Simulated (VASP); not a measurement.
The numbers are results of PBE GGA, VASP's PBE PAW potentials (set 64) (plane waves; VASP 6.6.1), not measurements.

A VASP calculation is set up with these files.

**KPOINTS**
```
Regular mesh
0
Gamma
 3 2 3
```

### POSCAR
```
TiO2
1
    5.0373840000     0.0000000000     0.0000000000
    0.0000000000     8.9946860000     0.0000000000
    0.0000000000     0.0000000000     5.3406570000
Ti O
8 16
Direct
  0.1379100000   0.3710300000   0.4025800000
  0.8620900000   0.6289700000   0.5974200000
  0.3620900000   0.6289700000   0.9025800000
  0.6379100000   0.3710300000   0.0974200000
  0.6379100000   0.1289700000   0.5974200000
  0.3620900000   0.8710300000   0.4025800000
  0.8620900000   0.8710300000   0.0974200000
  0.1379100000   0.1289700000   0.9025800000
  0.4647100000   0.2697100000   0.3899900000
  0.5352900000   0.7302900000   0.6100100000
  0.0352900000   0.7302900000   0.8899900000
  0.9647100000   0.2697100000   0.1100100000
  0.9647100000   0.2302900000   0.6100100000
  0.0352900000   0.7697100000   0.3899900000
  0.5352900000   0.7697100000   0.1100100000
  0.4647100000   0.2302900000   0.8899900000
  0.8166300000   0.0104800000   0.8511900000
  0.1833700000   0.9895200000   0.1488100000
  0.6833700000   0.9895200000   0.3511900000
  0.3166300000   0.0104800000   0.6488100000
  0.3166300000   0.4895200000   0.1488100000
  0.6833700000   0.5104800000   0.8511900000
  0.1833700000   0.5104800000   0.6488100000
  0.8166300000   0.4895200000   0.3511900000
```

INCAR:
```
! general
SYSTEM  = TiO2
PREC    = Accurate
ENCUT   = 400
LREAL   = Auto
LASPH   = .TRUE.

! electronic loop
EDIFF   = 1E-6
NELM    = 100
ALGO    = Normal
LMAXMIX = 4

! smearing
ISMEAR  = 0
SIGMA   = 0.01

! functional
GGA     = PE

! ions
ISIF    = 2

! output
LWAVE   = .FALSE.
LCHARG  = .FALSE.
```

POTCAR, in this order: Ti_sv O (PBE.64 set). Program: vasp_std.

At this cut-off the stress carries a Pulay error, which pulls relaxed volumes low.

What does the run give for the energy per atom (σ→0), pressure, largest force, band gap (on the k-mesh)?

```yaml
energy per atom (σ→0): -8.913 eV/atom
band gap (on the k-mesh): 2.45 eV
pressure: 15.62 GPa
largest_force: 0.557 eV/Å
```

OSZICAR:
```
...
DAV:  12    -0.213901130793E+03   -0.35524E-03   -0.22039E-03  2504   0.203E-01    0.806E-02
DAV:  13    -0.213901077749E+03    0.53044E-04   -0.58264E-04  2728   0.960E-02    0.490E-02
DAV:  14    -0.213901080835E+03   -0.30860E-05   -0.14469E-04  2512   0.562E-02    0.267E-02
DAV:  15    -0.213901076675E+03    0.41594E-05   -0.68052E-05  2576   0.333E-02    0.897E-03
DAV:  16    -0.213901078950E+03   -0.22743E-05   -0.22576E-05  2616   0.218E-02    0.132E-02
DAV:  17    -0.213901077180E+03    0.17700E-05   -0.71543E-06  2128   0.148E-02    0.256E-03
DAV:  18    -0.213901077279E+03   -0.99059E-07   -0.80339E-07  1176   0.441E-03
   1 F= -.21390108E+03 E0= -.21390108E+03  d E =-.859579E-20
```

The structure is brookite TiO2 from a computed database, with its cell scaled down and not relaxed at this level. The high pressure is that of a compressed crystal.
